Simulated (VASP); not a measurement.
A convergence study with VASP on Re (hcp): one setting is varied, all else stays as given below, so the limit is that of these other settings.

```yaml
crystal:
  lattice:
    - [1.38000, -2.39023, 0.00000]
    - [1.38000, 2.39023, 0.00000]
    - [0.00000, 0.00000, 4.46000]
  atoms:
    - { symbol: Re, position: [0.33333, 0.66667, 0.25000] }
    - { symbol: Re, position: [0.66667, 0.33333, 0.75000] }
```

Calculation: LDA (Ceperley-Alder, Perdew-Zunger), VASP's LDA PAW potentials (set 64) (plane waves; VASP 6.6.1). The tightest run used: 550 eV cut-off, 25×25×13 Γ-centred mesh, first-order Methfessel-Paxton smearing of 0.10 eV, potentials Re.

Question: The settings run are 1×1×1 mesh; 2×2×1 mesh; 3×3×2 mesh; 4×4×2 mesh; 5×5×3 mesh; 6×6×3 mesh; 7×7×4 mesh; 9×9×5 mesh; 10×10×5 mesh; 11×11×6 mesh; 12×12×6 mesh; 14×14×7 mesh; 15×15×8 mesh; 16×16×8 mesh; 18×18×10 mesh; 19×19×10 mesh; 20×20×11 mesh; 21×21×11 mesh; 22×22×12 mesh; 24×24×13 mesh; 25×25×13 mesh. From which on does the energy per atom stay within 0.01 eV/atom of the tightest run?

Answer: From 6×6×3 mesh on: it is off by 0.0096 there and by no more than 0.01 in any finer run, while 5×5×3 mesh is off by 0.0284.
| setting | E (eV/atom) | pressure (GPa) | irreducible k-points | difference judged (eV/atom) |
|---|---|---|---|---|
| 1×1×1 mesh | -11.9924 | 30.99 | 1 | 1.7635 |
| 2×2×1 mesh | -13.8942 | -14.36 | 2 | 0.1383 |
| 3×3×2 mesh | -13.3395 | 1.00 | 6 | 0.4164 |
| 4×4×2 mesh | -13.6788 | -8.68 | 8 | 0.0771 |
| 5×5×3 mesh | -13.7843 | -10.89 | 10 | 0.0284 |
| 6×6×3 mesh | -13.7655 | -8.58 | 14 | 0.0096 |
| 7×7×4 mesh | -13.7512 | -8.77 | 24 | 0.0047 |
| 9×9×5 mesh | -13.7519 | -8.84 | 36 | 0.0040 |
| 10×10×5 mesh | -13.7602 | -9.03 | 42 | 0.0043 |
| 11×11×6 mesh | -13.7544 | -8.93 | 64 | 0.0016 |
| 12×12×6 mesh | -13.7539 | -8.54 | 76 | 0.0020 |
| 14×14×7 mesh | -13.7572 | -8.73 | 96 | 0.0013 |
| 15×15×8 mesh | -13.7565 | -8.67 | 135 | 0.0006 |
| 16×16×8 mesh | -13.7552 | -8.71 | 150 | 0.0007 |
| 18×18×10 mesh | -13.7554 | -8.82 | 222 | 0.0005 |
| 19×19×10 mesh | -13.7559 | -8.87 | 240 | 0.0000 |
| 20×20×11 mesh | -13.7565 | -8.77 | 264 | 0.0006 |
| 21×21×11 mesh | -13.7567 | -8.81 | 288 | 0.0008 |
| 22×22×12 mesh | -13.7563 | -8.80 | 364 | 0.0004 |
| 24×24×13 mesh | -13.7558 | -8.76 | 427 | 0.0001 |
| 25×25×13 mesh | -13.7559 | -8.76 | 455 | 0.0000 |

The compound is Re in the hcp structure. The cell was not relaxed at this level.
